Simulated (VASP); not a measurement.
The system is ZnP.

```
Zn P
1.0
     3.41939    0.00000    0.00000
     0.00000    3.41939    0.00000
     0.00000    0.00000    3.41939
Zn P
1 1
Direct
  0.00000 0.00000 0.00000
  0.50000 0.50000 0.50000
```

The cell was built by a generator and needn't be a form met in nature.

Base run:

* Program: VASP 6.6.1
* Functional: PBE
* Potentials or basis: VASP PAW PBE potentials, release 64 (Zn, P)
* Cutoff: 520 eV
* k mesh: 8 × 8 × 8
* Occupations: fermi-dirac, width 0.05 eV
* Spin: no spin polarisation

Its results: pressure -11.8 GPa.

Q: The run is repeated on the same cell with these changes: functional from PBE to RPBE. What comes out?

A: Pressure -10.1 GPa.

RPBE binds less tightly than PBE, so the same cell stands under more pressure.

Caveats: the PAW data sets were made with another functional, which shifts forces and pressure a little (some runs).

Wall times with 2 atoms in the input: PBE band structure, 25 s; RPBE band structure, 26 s. They ran on one MPI rank of Intel Xeon Platinum 8488C (Sapphire Rapids). This isn't a like-for-like benchmark. The hosts were shared with other jobs.
